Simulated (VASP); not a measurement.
Calculation: PBEsol GGA, VASP's PBE PAW potentials (set 64) (plane waves; VASP).

The input files of a VASP run:

**INCAR**
```
EDIFF  =  1E-7
NEDOS  =  1001   ! DOS grid
NELM  =  100   ! most electronic steps
LOPTICS  =  .TRUE.
PREC  =  Accurate
NBANDS  =  93
ENCUT  =  520
LCHARG  =  .FALSE.
LREAL  =  .FALSE.   ! projection in real space or not
SYSTEM  =  GeO2
SIGMA  =  0.01
CSHIFT  =  0.1
ISMEAR  =  0
LWAVE  =  .FALSE.
GGA  =  PS
LASPH  =  .TRUE.   ! aspherical one-centre terms
ALGO  =  Normal   ! blocked Davidson
LMAXMIX  =  4   ! l cut-off of mixed one-centre charges
```

### KPOINTS
```
K-points
0
Gamma
  9 9 14
0 0 0
```

### POSCAR
```
GeO2
1
    4.4242313004     0.0000000000     0.0000000000
    0.0000000000     4.4242313004     0.0000000000
    0.0000000000     0.0000000000     2.8872588222
Ge O
2 4
Direct
  0.0000000000   0.0000000000   0.0000000000
  0.5000000000   0.5000000000   0.5000000000
  0.3062297070   0.3062297070   0.0000000000
  0.8062297070   0.1937702930   0.5000000000
  0.1937702930   0.8062297070   0.5000000000
  0.6937702930   0.6937702930   0.0000000000
```

POTCAR, in this order: Ge_d O (PBE.64 set). Program: vasp_std.

Q: What will the output report for the number of irreducible k-points (NKPTS), largest plane-wave count, number of space-group operations, FFT grid (NGX, NGY, NGZ)?

A: 
```
Quantity                                      Result
--------------------------------------  ------------
number of irreducible k-points (NKPTS)           120
largest plane-wave count                        1543
number of space-group operations                  16
FFT grid (NGX, NGY, NGZ)                36 × 36 × 24
```

The compound is GeO2 in the rutile structure. It was relaxed first.
